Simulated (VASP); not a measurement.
A convergence study with VASP on AuAl2 (fluorite): one setting is varied, all else stays as given below, so the limit is that of these other settings. The cell's lengths are 1 % over those of the tabulated start and one atom is moved, so it is off equilibrium.

```xyz
3
Lattice="0.0000 3.0300 3.0300 3.0300 0.0000 3.0300 3.0300 3.0300 0.0000" Properties=species:S:1:pos:R:3 pbc="T T T"
Al     1.5150     1.5150     1.5150
Al     4.5450     4.5450     4.5450
Au     0.0606     0.0000     0.0000
```

These are PBE GGA, VASP's PBE PAW potentials (set 64) (plane waves; VASP) values and carry that method's errors. The tightest run used: 1000 eV cut-off, 10×10×10 Γ-centred mesh, first-order Methfessel-Paxton smearing of 0.10 eV, potentials Al Au.

```tsv
setting	E (eV/atom)	pressure (GPa)	largest force (eV/Å)	plane waves
ENCUT = 150	-3.7640	-68.71	0.476	259
ENCUT = 200	-3.9649	-8.24	0.431	368
ENCUT = 250	-4.0050	-0.09	0.450	531
```

Q: These are the cheaper rows. Estimate the results at ENCUT = 1000, and how far the last row shown lies from them.

A: 
```csv
quantity,tightest run,last row shown is off by
E (eV/atom),-4.0038,-0.0012
pressure (GPa),0.07,-0.16
largest force (eV/Å),0.448,0.002
```

Left out are rungs that failed or repeat a setting and relaxations that didn't move; long series are thinned to 24 rows.

The compound is AuAl2 in the fluorite structure. The cell was not relaxed at this level, it is distorted from the ideal structure. The electron count is odd and the run is not spin-polarised, which forces a metal.
